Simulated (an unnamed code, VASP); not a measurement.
# CrCl3 (CrCl3 bilayer, AB): VASP beside the unnamed code, part 3 of 3

Wanted: the spread between two codes on one cell, functional and k mesh. Of the first pair: The structure shown is the start of the unnamed-code relaxation below; VASP solves that cell, so the two are compared at the walk's first step.

VASP 6.6.1 and the unnamed code.

So far. Step 6 (unnamed code: relaxation, PBE with D4, DFT+U): This is the run of step 2 again, met here at its other cell.

## (7) VASP: single point, PBE with D4, DFT+U, relaxed cell, pair 2

Level of this step: PBE with D4, DFT+U (Cr d 4 eV), spin-polarised from an antiferromagnetic start; plane waves and PAW (Cl, Cr_pv) (VASP).

The same cell, functional, mesh and smearing now go to VASP, with its own data sets.

INCAR reads:

```
SYSTEM = CrCl3
PREC = Accurate
ENCUT = 400
EDIFF = 1E-06
NELM = 200
ISMEAR = -1
SIGMA = 0.05
LREAL = .FALSE.
ALGO = Normal
GGA = PE
IVDW = 13
NBANDS = 90
ISPIN = 2
MAGMOM = -0.08 -0.08 -0.08 -0.07 -0.07 -0.07 0.07 0.07 0.07 0.08 0.08 0.08 2.87 2.87 -2.87 -2.87
LDAU = .TRUE.
LDAUTYPE = 2
LDAUL = -1 2
LDAUU = 0 4
LDAUJ = 0 0
LDAUPRINT = 1
LASPH = .TRUE.
LMAXMIX = 4
LORBIT = 11
LWAVE = .FALSE.
LCHARG = .FALSE.
ISIF = 2
LDIPOL = .TRUE.
IDIPOL = 3
DIPOL = 0.5 0.5 0.5
LVHAR = .TRUE.
GGA_COMPAT = .FALSE.
NELMDL = -8
KPAR = 4
```

POSCAR reads:

```
CrCl3
1.0
    6.0226712797      0.0000000000      0.0000000000
   -3.0113356398      5.2157863268      0.0000000000
    0.0000000000      0.0000000000     48.1553560008
Cl Cr
12 4
Direct
    0.6465633390      0.9998073405      0.4115345687
    0.0001926595      0.6467559985      0.4115345687
    0.3532440015      0.3534366610      0.4115345687
    0.3523840670      0.0003511611      0.4675068194
    0.9996488389      0.3520329059      0.4675068194
    0.6479670941      0.6476159330      0.4675068194
    0.3142825808      0.3329821758      0.5324931808
    0.6670178242      0.9813004050      0.5324931808
    0.0186995950      0.6857174192      0.5324931808
    0.0201033166      0.3335259892      0.5884654315
    0.6664740108      0.6865773274      0.5884654315
    0.3134226726      0.9798966834      0.5884654315
    0.3333333333      0.6666666667      0.4396166208
    0.6666666667      0.3333333333      0.4395635370
    0.0000000000      0.0000000000      0.5604364623
    0.3333333333      0.6666666667      0.5603833790
```

KPOINTS reads:

```
Automatic mesh
0
Gamma
6 6 1
0 0 0
```

Potentials, in the order of the species: Cl and Cr_pv (PBE family, release 64).

Launch:

```
mpirun -np 4 vasp_std
```

What it wrote:

```text
[... set-up lines as in an earlier step ...]
 entering main loop
       N       E                     dE             d eps       ncg     rms          rms(c)
DAV:   1     0.109409465404E+04    0.10941E+04   -0.48977E+04  3392   0.896E+02
DAV:   2     0.127931588117E+03   -0.96616E+03   -0.92941E+03  4082   0.241E+02
DAV:   3    -0.649440716613E+02   -0.19288E+03   -0.19086E+03  3400   0.100E+02
DAV:   4    -0.713938098877E+02   -0.64497E+01   -0.64279E+01  3416   0.219E+01
[...]
DAV:  35    -0.695243168923E+02   -0.19794E-05   -0.60172E-09  1840   0.223E-04    0.952E-05
DAV:  36    -0.695243180322E+02   -0.11399E-05    0.77270E-10  1804   0.165E-04    0.437E-05
DAV:  37    -0.695243187206E+02   -0.68843E-06    0.34327E-09  1820   0.110E-04
   1 F= -.73006927E+02 E0= -.73006927E+02  d E =-.507792E-10  mag=    -0.0000
```

Parts of OUTCAR (step 7):

```text
  Edisp (eV):   -3.48261

  Total       0.31477     0.31477     0.52891     0.00000     0.00000     0.00000
  in kB       0.33339     0.33339     0.56019     0.00000     0.00000     0.00000
  external pressure =        0.41 kB  Pullay stress =        0.00 kB

 POSITION                                       TOTAL-FORCE (eV/Angst)
 -----------------------------------------------------------------------------------
      0.88328      5.21478     19.81759         0.035253      0.000460     -0.070461
     -1.94644      3.37334     19.81759        -0.018025      0.030300     -0.070461
      1.06316      1.84345     19.81759        -0.017228     -0.030760     -0.070461
      2.12124      0.00183     22.51296        -0.036178     -0.000419      0.068807
      4.96047      1.83613     22.51296         0.018452     -0.031122      0.068807
      1.95230      3.37783     22.51296         0.017726      0.031540      0.068807
      0.89010      1.73676     25.64240         0.036178      0.000419     -0.068807
      1.06220      5.11825     25.64240        -0.018452      0.031122     -0.068807
     -1.95230      3.57656     25.64240        -0.017726     -0.031540     -0.068807
     -0.88328      1.73960     28.33776        -0.035253     -0.000460      0.070461
      1.94644      3.58104     28.33776         0.018025     -0.030300      0.070461
     -1.06316      5.11093     28.33776         0.017228      0.030760      0.070461
     -0.00000      3.47719     21.16989         0.000000      0.000000     -0.006687
      3.01134      1.73860     21.16734         0.000000      0.000000     -0.007316
      0.00000      0.00000     26.98802         0.000000      0.000000      0.007316
     -0.00000      3.47719     26.98546         0.000000      0.000000      0.006687
 -----------------------------------------------------------------------------------
    total drift:                                0.000002     -0.000001      0.000433

  FREE ENERGIE OF THE ION-ELECTRON SYSTEM (eV)
  ---------------------------------------------------
  free  energy   TOTEN  =       -73.0069266969 eV

  energy  without entropy=      -73.0069266969  energy(sigma->0) =      -73.00692670

 magnetization (x)
# of ion       s       p       d       tot
------------------------------------------
    1       -0.001  -0.059   0.000  -0.060
    2       -0.001  -0.059   0.000  -0.060
    3       -0.001  -0.059   0.000  -0.060
    4       -0.001  -0.057   0.000  -0.059
    5       -0.001  -0.057   0.000  -0.059
    6       -0.001  -0.057   0.000  -0.059
    7        0.001   0.057   0.000   0.059
    8        0.001   0.057   0.000   0.059
    9        0.001   0.057   0.000   0.059
   10        0.001   0.059   0.000   0.060
   11        0.001   0.059   0.000   0.060
   12        0.001   0.059   0.000   0.060
   13        0.032   0.032   3.000   3.064
[...]
--------------------------------------------------
tot         -0.000   0.000   0.000  -0.000

[... 1 part as in an earlier step ...]

[... 2 further parts left out ...]
[key lines of the parts left out:]
E-fermi :  -4.4234
```

## (8) Side by side

What differs besides the data sets and the points named for the pairs above, as far as they apply: the data sets hold 140 valence electrons in the unnamed code (on its default PAW (the set named soft_2) files) and 132 in VASP; site moments are counted in spheres of each program's own size. Total energies have different zeros and are not compared.

The two programs side by side:

| quantity | unnamed code | VASP | difference |
| --- | --- | --- | --- |
| gap on the k mesh (eV) | 2.448 | 2.791 | -0.343 |
| moment on Cr13 (μB) | 2.87 | 3.06 | -0.19 |
| moment on Cr14 (μB) | 2.87 | 3.06 | -0.19 |
| moment on Cr15 (μB) | -2.87 | -3.06 | +0.19 |
| moment on Cr16 (μB) | -2.87 | -3.06 | +0.19 |
| moment on Cl1 (μB) | -0.08 | -0.06 | -0.02 |
| moment on Cl2 (μB) | -0.08 | -0.06 | -0.02 |
| moment on Cl3 (μB) | -0.08 | -0.06 | -0.02 |
| moment on Cl11 (μB) | 0.08 | 0.06 | +0.02 |

Forces on 7 of the 16 atoms, those with the largest forces and the largest differences (eV/Å; atoms numbered as in POSCAR):

| atom | unnamed code x, y, z | VASP x, y, z |
| --- | --- | --- |
| Cl1 | -0.001, 0.000, 0.000 | 0.035, 0.000, -0.070 |
| Cl2 | 0.000, 0.000, 0.000 | -0.018, 0.030, -0.070 |
| Cl3 | 0.000, 0.001, 0.000 | -0.017, -0.031, -0.070 |
| Cl8 | 0.000, 0.001, 0.000 | -0.018, 0.031, -0.069 |
| Cl10 | 0.001, 0.000, 0.000 | -0.035, 0.000, 0.070 |
| Cl11 | 0.000, 0.000, 0.000 | 0.018, -0.030, 0.070 |
| Cl12 | 0.000, -0.001, 0.000 | 0.017, 0.031, 0.070 |

The forces differ by 39 meV/Å r.m.s., where the r.m.s. force is 0.000 eV/Å in the unnamed code and 0.039 eV/Å in VASP: the atoms lie near their places of rest in the unnamed code, so a percentage would say little (all taken over all components). A gap on the mesh is an upper bound, since the band edges may lie between its points. Where the cell holds vacuum, a pressure given here is an average over it and none of the material.

## (9) Outcome

```yaml
r_m_s_force_difference_single_point_pbe_with_d4_dft_u_start_cell_pair_1: 42 meV/Å
r_m_s_force_difference_single_point_pbe_with_d4_dft_u_relaxed_cell_pair_2: 39 meV/Å
difference_in_gap_on_the_k_mesh_single_point_pbe_with_d4_dft_u_relaxed_cell_pair_2: -0.34 eV
```

The difference in gap on the k mesh is -0.34 eV (single point, PBE with D4, DFT+U, relaxed cell, pair 2). The data sets hold unlike numbers of valence electrons (140 in the unnamed code and 132 in VASP), so part of the differences may come from the potentials. Single point, PBE with D4, DFT+U, start cell, pair 1, VASP with the data sets Cl and Cr_sv and a cutoff of 520 eV: r.m.s. force difference goes from 42 to 16 meV/Å. By the marks of this series, far apart in the single point, PBE with D4, DFT+U, relaxed cell, pair 2 pair: the r.m.s. force difference, 39 meV/Å and the difference in gap on the k mesh, -0.34 eV. What causes the difference of the single point, PBE with D4, DFT+U, relaxed cell, pair 2 pair stays open here. How closely two codes agree says nothing of how well the functional describes the real material.

[Lines on the potential files, build, host, timing and source positions are cut from VASP's logs without a mark.]

[Logs are printed without paths, hosts, clocks, repeated set-up lines and the standing remarks that a program may print on its own settings, such as how far it seeks lower states.]

[Hosts, paths, dates, database ids (printed as entryN), source tags and the programs' standing remarks are cut or masked in the printed files.]

[VASP runs that did not converge can be left out without a line of their own.]
